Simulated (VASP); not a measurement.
# Ba3PN (Pm-3m) in VASP: relaxation of cell and atoms with r2SCAN

Aim: the relaxation of cell and atoms of Ba3PN with r2SCAN.

Everything below comes from runs of VASP 6.6.1. Logs are shortened: lines on timing, memory, paths and dates and some standing lists are left out, and cuts for length are marked.

**1. The cell of the first run**

It takes space group Pm-3m (No. 221, cubic). Conventional cell: a = 5.450 Å, b = 5.450 Å, c = 5.450 Å, α = 90.00°, β = 90.00°, γ = 90.00°. Within 5.1 Å of P (site symmetry m-3m) lie 12 Ba at 3.85 Å and 8 N at 4.72 Å. Within 3.6 Å of N (site symmetry m-3m) lie 6 Ba at 2.73 Å. Within 3.6 Å of Ba (site symmetry 4/mmm) lie 2 N at 2.73 Å.

**2. Relaxation of cell and atoms, r2SCAN**

The input, POSCAR:

```
Ba3PN
1.0
    5.4500000000      0.0000000000      0.0000000000
    0.0000000000      5.4500000000      0.0000000000
    0.0000000000      0.0000000000      5.4500000000
P N Ba
1 1 3
Direct
    0.0000000000      0.0000000000      0.0000000000
    0.5000000000      0.5000000000      0.5000000000
    0.5000000000      0.5000000000      0.0000000000
    0.0000000000      0.5000000000      0.5000000000
    0.5000000000      0.0000000000      0.5000000000
```

The input, INCAR.step1:

```
SYSTEM = Ba3PN
PREC = Accurate
ENCUT = 600
ISMEAR = 0
SIGMA = 0.01
LREAL = .FALSE.
LASPH = .TRUE.
NELM = 60
GGA = PE
ALGO = Normal
EDIFF = 1E-4
LWAVE = .TRUE.
LCHARG = .FALSE.
```

The input, INCAR.step2:

```
SYSTEM = Ba3PN
PREC = Accurate
ENCUT = 600
EDIFF = 1E-6
ISMEAR = 0
SIGMA = 0.01
LREAL = .FALSE.
LASPH = .TRUE.
NELM = 60
ALGO = Normal
ISIF = 3
LWAVE = .FALSE.
LCHARG = .FALSE.
METAGGA = R2SCAN
LMIXTAU = .TRUE.
IBRION = 2
NSW = 80
EDIFFG = -0.01
ISTART = 1
```

The input, KPOINTS:

```
regular mesh
0
G
  4 4 4
  0 0 0
```

Potentials or basis: VASP PAW PBE potentials, release 64 (P, N, Ba_sv).

On the command line:

```
$ cat potpaw_PBE.64/P/POTCAR potpaw_PBE.64/N/POTCAR potpaw_PBE.64/Ba_sv/POTCAR > POTCAR
$ cp INCAR.step1 INCAR
$ mpirun -np 1 vasp_std > vasp.out
$ cp INCAR.step2 INCAR
$ mpirun -np 1 vasp_std > vasp.out
```

OUTCAR:

```text
SYSTEM = Ba3PN
   PREC = Accurate
   ENCUT = 600
   EDIFF = 1E-6
   ISMEAR = 0
   LREAL = .FALSE.
   LASPH = .TRUE.
   NELM = 60
   ISIF = 3
   METAGGA = R2SCAN
   IBRION = 2
   NSW = 80
   EDIFFG = -0.01
   ISTART = 1

 ion  position               nearest neighbor table
   1  0.000  0.000  0.000-   3 3.85   4 3.85   5 3.85   4 3.85   5 3.85   3 3.85   4 3.85   4 3.85
                             3 3.85   5 3.85   5 3.85   3 3.85
   2  0.500  0.500  0.500-   3 2.73   4 2.73   5 2.73   3 2.73   5 2.73   4 2.73
   3  0.500  0.500  0.000-   2 2.73   2 2.73   4 3.85   5 3.85   1 3.85   4 3.85   5 3.85   1 3.85
                             5 3.85   5 3.85   1 3.85   4 3.85   4 3.85   1 3.85
   4  0.000  0.500  0.500-   2 2.73   2 2.73   3 3.85   5 3.85   1 3.85   3 3.85   1 3.85   5 3.85
                             1 3.85   1 3.85   3 3.85   5 3.85   3 3.85   5 3.85
   5  0.500  0.000  0.500-   2 2.73   2 2.73   3 3.85   4 3.85   1 3.85   3 3.85   1 3.85   3 3.85
                             4 3.85   3 3.85   1 3.85   4 3.85   1 3.85   4 3.85

  LATTYP: Found a simple cubic cell.
 ALAT       =     5.4500000000

  Lattice vectors:

 A1 = (   5.4500000000,   0.0000000000,   0.0000000000)
 A2 = (   0.0000000000,   5.4500000000,   0.0000000000)
 A3 = (   0.0000000000,   0.0000000000,   5.4500000000)

Analysis of symmetry for initial positions (statically):
=====================================================================
 Subroutine PRICEL returns:
 Original cell was already a primitive cell.

 Routine SETGRP: Setting up the symmetry group for a
 simple cubic supercell.

 Subroutine GETGRP returns: Found 48 space group operations
 (whereof 48 operations were pure point group operations)
 out of a pool of 48 trial point group operations.

The static configuration has the point symmetry O_h .

Analysis of symmetry for dynamics (positions and initial velocities):
=====================================================================
 Subroutine PRICEL returns:
 Original cell was already a primitive cell.

 Routine SETGRP: Setting up the symmetry group for a
 simple cubic supercell.

 Subroutine GETGRP returns: Found 48 space group operations
 (whereof 48 operations were pure point group operations)
 out of a pool of 48 trial point group operations.

The dynamic configuration has the point symmetry O_h .

 Subroutine INISYM returns: Found 48 space group operations
 (whereof 48 operations are pure point group operations),
 and found     1 'primitive' translations

----------------------------------------------------------------------------------------

                                     Primitive cell

  volume of cell :     161.8786

  direct lattice vectors                    reciprocal lattice vectors
     5.450000000  0.000000000  0.000000000     0.183486239  0.000000000  0.000000000
     0.000000000  5.450000000  0.000000000     0.000000000  0.183486239  0.000000000
     0.000000000  0.000000000  5.450000000     0.000000000  0.000000000  0.183486239

  length of vectors
     5.450000000  5.450000000  5.450000000     0.183486239  0.183486239  0.183486239

  position of ions in fractional coordinates (direct lattice)
     0.000000000  0.000000000  0.000000000
     0.500000000  0.500000000  0.500000000
     0.500000000  0.500000000  0.000000000
     0.000000000  0.500000000  0.500000000
     0.500000000  0.000000000  0.500000000

  ion indices of the primitive-cell ions
   primitive index   ion index
                 1           1
                 2           2
                 3           3
                 4           4
                 5           5

----------------------------------------------------------------------------------------

 KPOINTS: regular mesh

Automatic generation of k-mesh.
 Grid dimensions read from file:
 generate k-points for:    4    4    4

 Generating k-lattice:

  Cartesian coordinates                     Fractional coordinates (reciprocal lattice)
     0.045871560  0.000000000  0.000000000     0.250000000  0.000000000  0.000000000
     0.000000000  0.045871560  0.000000000     0.000000000  0.250000000  0.000000000
     0.000000000  0.000000000  0.045871560     0.000000000  0.000000000  0.250000000

  Length of vectors
     0.045871560  0.045871560  0.045871560

  Shift w.r.t. Gamma in fractional coordinates (k-lattice)
     0.000000000  0.000000000  0.000000000

 Subroutine IBZKPT returns following result:
 ===========================================

 Found     10 irreducible k-points:

 Following reciprocal coordinates:
            Coordinates               Weight
  0.000000  0.000000  0.000000      1.000000
  0.250000  0.000000  0.000000      6.000000
  0.500000  0.000000  0.000000      3.000000
  0.250000  0.250000  0.000000     12.000000
  0.500000  0.250000  0.000000     12.000000
  0.500000  0.500000  0.000000      3.000000
  0.250000  0.250000  0.250000      8.000000
  0.500000  0.250000  0.250000     12.000000
  0.500000  0.500000  0.250000      6.000000
  0.500000  0.500000  0.500000      1.000000
   k-points           NKPTS =     10   k-points in BZ     NKDIM =     10   number of bands    NBANDS=     24
   number of dos      NEDOS =    301   number of ions     NIONS =      5
   total plane-waves  NPLWV = 110592
   dimension x,y,z NGX =    48 NGY =   48 NGZ =   48
   dimension x,y,z NGXF=    96 NGYF=   96 NGZF=   96
   ions per type =               1   1   3
   NGX,Y,Z   is equivalent  to a cutoff of  14.64, 14.64, 14.64 a.u.
   NGXF,Y,Z  is equivalent  to a cutoff of  29.28, 29.28, 29.28 a.u.
 SYSTEM =  Ba3PN
   PREC   = accura    normal or accurate (medium, high low for compatibility)
   ISTART =      1    job   : 0-new  1-cont  2-samecut
   ICHARG =      0    charge: 1-file 2-atom 10-const
   ISPIN  =      1    spin polarized calculation?
   LNONCOLLINEAR =      F non collinear calculations
   LSORBIT =      F    spin-orbit coupling
   LASPH  =      T    aspherical Exc in radial PAW
   ENCUT  =  600.0 eV  44.10 Ry    6.64 a.u.  10.89 10.89 10.89*2*pi/ulx,y,z
   NELM   =     60;   NELMIN=  2; NELMDL=  0     # of ELM steps
   EDIFF  = 0.1E-05   stopping-criterion for ELM
   LREAL  =      F    real-space projection
   EDIFFG = -.1E-01   stopping-criterion for IOM
   NSW    =     80    number of steps for IOM
   IBRION =      2    ionic relax: 0-MD 1-quasi-New 2-CG
   NFREE  =      1    steps in history (QN), initial steepest desc. (CG)
   ISIF   =      3    stress and relaxation
   ISYM   =      2    0-nonsym 1-usesym 2-fastsym
   POTIM  = 0.5000    time-step for ionic-motion
   TEBEG  =    0.0;   TEEND  =   0.0 temperature during run
   PSTRESS=    0.0 pullay stress
   NELECT =      40.0000    total number of electrons
   NUPDOWN=      -1.0000    fix difference up-down
   EMIN   =  10.00;   EMAX   =-10.00  energy-range for DOS
   EFERMI =   0.00;   METHOD = LEGACY
   ISMEAR =     0;   SIGMA  =   0.01  broadening in eV -4-tet -1-fermi 0-gaus
   EFERMI_NEDOS =   21; number of points for ismear=-14 and -15
   IALGO  =     38    algorithm
   IMIX   =      4    mixing-type and parameters
     AMIX     =   0.40;   BMIX     =  1.00
     AMIX_MAG =   1.60;   BMIX_MAG =  1.00
  volume/ion in A,a.u.               =      32.38       218.48
  Fermi-wavevector in a.u.,A,eV,Ry     =   1.027302  1.941320 14.358913  1.055350
  Thomas-Fermi vector in A             =   2.161240
   LORBIT       =      0    0 simple, 1 ext, 2 COOP (PROOUT), +10 PAW based schemes
   METAGGA = R2SCAN    functional components
   LHFCALC =     F    Hartree Fock is set to
   AEXX    =    0.0000 exact exchange contribution
   IVDW    =     0    specifies the selected vdW correction
   LEPSILON=     F    determine dielectric tensor
   LRPA    =     F    only Hartree local field effects (RPA)
 conjugate gradient relaxation of ions
 non-spin polarized calculation
 Gauss-broadening in eV      SIGMA  =   0.01
  energy-cutoff  :      600.00
  volume of cell :      161.88
 maximum number of plane-waves:      5449
 NGX is ok and might be reduce to    48
   NGX = 21   NGY = 21   NGZ = 21

--------------------------------------- Ionic step        1  -------------------------------------------

 number of electron      39.9999999 magnetization

 Free energy of the ion-electron system (eV)
  ---------------------------------------------------
  ext. energy  EPLUGINS =         0.00000000
  ---------------------------------------------------
  free energy    TOTEN  =      -101.21937155 eV

  energy without entropy =     -101.21937155  energy(sigma->0) =     -101.21937155

------------------------ aborting loop because EDIFF is reached ----------------------------------------

  FORCE on cell =-STRESS in cart. coord.  units (eV):
  Direction    XX          YY          ZZ          XY          YZ          ZX
  --------------------------------------------------------------------------------------
  -------------------------------------------------------------------------------------
  Total       -0.4537780     -0.4537780     -0.4537780     -0.0000000     -0.0000000      0.0000000
  in kB       -4.4912223     -4.4912223     -4.4912223     -0.0000000     -0.0000000      0.0000000
  external PRESSURE =      -4.4912223 kB  Pullay stress =       0.0000000 kB
[... 63 lines left out ...]
  energy  without entropy=     -101.2216499790  energy(sigma->0) =     -101.22164998

--------------------------------------- Ionic step        3  -------------------------------------------

 number of electron      40.0000000 magnetization

 Free energy of the ion-electron system (eV)
  ---------------------------------------------------
  ext. energy  EPLUGINS =         0.00000000
  ---------------------------------------------------
  free energy    TOTEN  =      -101.22178861 eV

  energy without entropy =     -101.22178861  energy(sigma->0) =     -101.22178861

 E-fermi :   3.1627     XC(G=0):  -9.1889

 val. band max:        3.1196526974   @ k =   0.0000   0.0000   0.0000
 cond. band min:       3.2121439102   @ k =   0.0000   0.0000   0.0000
 fundamental gap:      0.0924912128
 Fermi energy:         3.1627122943

 k-point     1 :       0.0000    0.0000    0.0000
  band No.  band energies     occupation
      1     -26.1120      2.00000
      2     -25.8410      2.00000
      3     -25.8410      2.00000
      4     -11.4285      2.00000
      5     -11.4285      2.00000
      6     -11.4285      2.00000
[... 291 lines left out ...]
  FREE ENERGIE OF THE ION-ELECTRON SYSTEM (eV)
  ---------------------------------------------------
  free  energy   TOTEN  =      -101.2217886064 eV

  energy  without entropy=     -101.2217886064  energy(sigma->0) =     -101.22178861

 reached required accuracy - stopping structural energy minimisation
```

Wall time 7.1 min (1 thread of Intel Xeon Platinum 8259CL at 2.50GHz (Skylake/Cascade Lake), shared host); peak memory 0.38 GiB.

What came out:

| Quantity | Value |
| --- | --- |
| Free energy | -101.2218 eV |
| Relaxed volume | 32.03 Å³/atom |
| Relaxed cell | a = 5.431 Å, b = 5.431 Å, c = 5.431 Å, α = 90.00°, β = 90.00°, γ = 90.00° |
| Space group after relaxing (to 0.1 Å) | Pm-3m (No. 221) |
| Energy gained by relaxing | 0.5 meV/atom |
| Ionic steps | 3 |
| Pressure after relaxing | 0.0 GPa |
| Band gap on the k mesh | 0.09 eV |

Step by step:
```tsv
step	energy change (eV)	largest force (eV/Å)	pressure (GPa)	volume (Å³)
1	0.0000	0.0000	-0.45	161.88
2	-0.0023	0.0000	0.11	159.76
3	-0.0024	0.0000	0.00	160.17
```

Final structure:
```
CELL_PARAMETERS angstrom
5.43076 0.00000 0.00000
0.00000 5.43076 0.00000
0.00000 0.00000 5.43076
ATOMIC_POSITIONS crystal
P 0.00000 0.00000 0.00000
N 0.50000 0.50000 0.50000
Ba 0.50000 0.50000 0.00000
Ba 0.00000 0.50000 0.50000
Ba 0.50000 0.00000 0.50000
```

Caveat: semilocal functionals underestimate gaps, and a narrow one can read as zero; the PAW data sets were made with another functional, which shifts forces and pressure a little; spin-orbit coupling is left out, which moves the levels of the heavy elements.
